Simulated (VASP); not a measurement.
Input:

```yaml
crystal:
  lattice:
    - [4.13159, 0.00000, 0.00000]
    - [0.00000, 4.13159, 0.00000]
    - [0.00000, 0.00000, 4.13159]
  atoms:
    - { symbol: K, position: [0.00000, 0.00000, 0.00000] }
    - { symbol: V, position: [0.50000, 0.50000, 0.50000] }
    - { symbol: F, position: [0.00000, 0.50000, 0.50000] }
    - { symbol: F, position: [0.50000, 0.00000, 0.50000] }
    - { symbol: F, position: [0.50000, 0.50000, 0.00000] }
```

Level of theory: r2SCAN meta-GGA, VASP's PBE PAW potentials (set 64) (plane waves; VASP). Settings: 520 eV cut-off, 6×6×6 Γ-centred mesh, tetrahedra with Blöchl corrections, potentials K_sv V_sv F.

The run has a spin-polarised start. With one V per cell, the order is ferromagnetic. Other spin orders were not tried in this run, and one may lie lower.

Estimate the cell moment, energy per atom (σ→0), band gap (over mesh and band path) with the smallest direct gap where there is one.

```
Item                                                   Result
---------------------------------------------  --------------
band gap (over mesh and band path)                    1.58 eV
smallest direct gap (over mesh and band path)         2.38 eV
cell moment                                           3.00 μB
energy per atom (σ→0)                          -8.970 eV/atom
```

Give the moment on each site (PAW-sphere projection).

| site | moment (μB) |
|---|---|
| K1 | 0.00 |
| V2 | 2.69 |
| F3 | 0.03 |
| F4 | 0.03 |
| F5 | 0.03 |

The absolute energy has meaning only against runs of the same code, potentials and settings.

The structure comes from a computed database's KVF3 entry (Pm-3m); how it stands against other phases isn't given here. It was relaxed first.
